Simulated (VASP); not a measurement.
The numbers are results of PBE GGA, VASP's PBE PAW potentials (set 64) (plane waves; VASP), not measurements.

The input files of a VASP run:

File KPOINTS:
```
Regular mesh
0
G
14 14 8
```

INCAR:
```
ALGO = Normal
EDIFF = 1E-6
ENCUT = 300
GGA = PE
ISIF = 2
ISMEAR = 0
LASPH = .True.
LCHARG = .False.
LMAXMIX = 4
LREAL = .False.
LWAVE = .False.
NELM = 100
PREC = Accurate
SIGMA = 0.2
SYSTEM = Tc
```

**POSCAR**
```
Tc
1
    1.3700000000    -2.3729100000     0.0000000000
    1.3700000000     2.3729100000     0.0000000000
    0.0000000000     0.0000000000     4.3900000000
Tc
2
Direct
  0.3270400000   0.6625990000   0.2531310000
  0.6729600000   0.3374010000   0.7468690000
```

POTCAR, in this order: Tc_pv (PBE.64 set). Program: vasp_std.

What VASP printed:

**OSZICAR**
```
       N       E                     dE             d eps       ncg     rms          rms(c)
DAV:   1     0.221910755118E+03    0.22191E+03   -0.12953E+04 29468   0.106E+03
DAV:   2    -0.170152252854E+02   -0.23893E+03   -0.23646E+03 30155   0.365E+02
DAV:   3    -0.221144322395E+02   -0.50992E+01   -0.49873E+01 31857   0.626E+01
DAV:   4    -0.221579627322E+02   -0.43530E-01   -0.43338E-01 29922   0.538E+00
DAV:   5    -0.221583488853E+02   -0.38615E-03   -0.38604E-03 29964   0.457E-01    0.235E+01
DAV:   6    -0.208897015976E+02    0.12686E+01   -0.30578E+00 28070   0.173E+01    0.737E+00
DAV:   7    -0.207370626370E+02    0.15264E+00   -0.57908E-01 30665   0.678E+00    0.906E-01
DAV:   8    -0.207270389885E+02    0.10024E-01   -0.96359E-03 27800   0.105E+00    0.190E-01
DAV:   9    -0.207270837680E+02   -0.44779E-04   -0.28558E-04 32043   0.124E-01    0.194E-02
DAV:  10    -0.207270783720E+02    0.53960E-05   -0.11353E-05 28416   0.298E-02    0.978E-03
DAV:  11    -0.207270761241E+02    0.22479E-05   -0.70734E-07 14258   0.896E-03    0.105E-03
DAV:  12    -0.207270755127E+02    0.61140E-06   -0.63313E-08 13740   0.255E-03
   1 F= -.20727076E+02 E0= -.20707510E+02  d E =-.391320E-01
```

OUTCAR:
```
------------------------ aborting loop because EDIFF is reached ----------------------------------------
  FORCE on cell =-STRESS in cart. coord.  units (eV):
  Direction    XX          YY          ZZ          XY          YZ          ZX
  --------------------------------------------------------------------------------------
  Total        0.3990156      0.3219328      0.2489786     -0.1063679      0.0116342     -0.0310715
  in kB       22.3977327     18.0708861     13.9757853     -5.9706951      0.6530560     -1.7441217
  external PRESSURE =      18.1481347 kB  Pullay stress =       0.0000000 kB
  volume of cell :       28.54
      direct lattice vectors                 reciprocal lattice vectors
     1.370000000 -2.372910000  0.000000000     0.364963504 -0.210711742  0.000000000
     1.370000000  2.372910000  0.000000000     0.364963504  0.210711742  0.000000000
     0.000000000  0.000000000  4.390000000     0.000000000  0.000000000  0.227790433
 POSITION                                       TOTAL-FORCE (eV/Angst)
 -----------------------------------------------------------------------------------
      1.35581      0.79625      1.11125         0.090221     -0.033204     -0.038142
      1.38419     -0.79625      3.27875        -0.090221      0.033204      0.038142
 -----------------------------------------------------------------------------------
    total drift:                               -0.000000     -0.000000     -0.000000
  FREE ENERGIE OF THE ION-ELECTRON SYSTEM (eV)
  ---------------------------------------------------
  free  energy   TOTEN  =       -20.7270755127 eV

  energy  without entropy=      -20.6879435089  energy(sigma->0) =      -20.70750951
```
(Selected blocks of OUTCAR.)

At this cut-off the stress carries a Pulay error, which pulls relaxed volumes low.

The structure is a typed Tc crystal (P6_3/mmc). The cell was not relaxed at this level, atoms are displaced from their ideal sites.
